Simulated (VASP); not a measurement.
```yaml
crystal:
  lattice:
    - [3.71095, 0.00000, 0.00000]
    - [-1.85547, 3.21378, 0.00000]
    - [0.00000, 0.00000, 5.86495]
  atoms:
    - { symbol: Gd, position: [0.66667, 0.33333, 0.75112] }
    - { symbol: Gd, position: [0.33333, 0.66667, 0.24888] }
    - { symbol: O, position: [0.00000, 0.00000, 0.00000] }
    - { symbol: O, position: [0.66667, 0.33333, 0.35409] }
    - { symbol: O, position: [0.33333, 0.66667, 0.64591] }
```

Computed with r2SCAN meta-GGA, VASP's PBE PAW potentials (set 64) (plane waves; VASP). Numerical set-up: 520 eV cut-off, 6×6×4 Γ-centred mesh, Gaussian smearing of 0.050 eV, potentials Gd_3 O.

The 4f electrons are frozen in the core of the lanthanide potential, so 4f levels, which can set the real gap, and their magnetism are missing.

Problem. What does the run give for the energy per atom (σ→0), band gap (on the k-mesh) with the smallest direct gap where there is one?

Solution. 
```
Property                                      Result
-----------------------------------  ---------------
band gap (on the k-mesh)                     4.56 eV
smallest direct gap (on the k-mesh)          5.09 eV
energy per atom (σ→0)                -19.663 eV/atom
```

The structure comes from a computed database's Gd2O3 entry (P-3m1); how it stands against other phases isn't given here. It was relaxed first. The start is the result of an earlier pass.
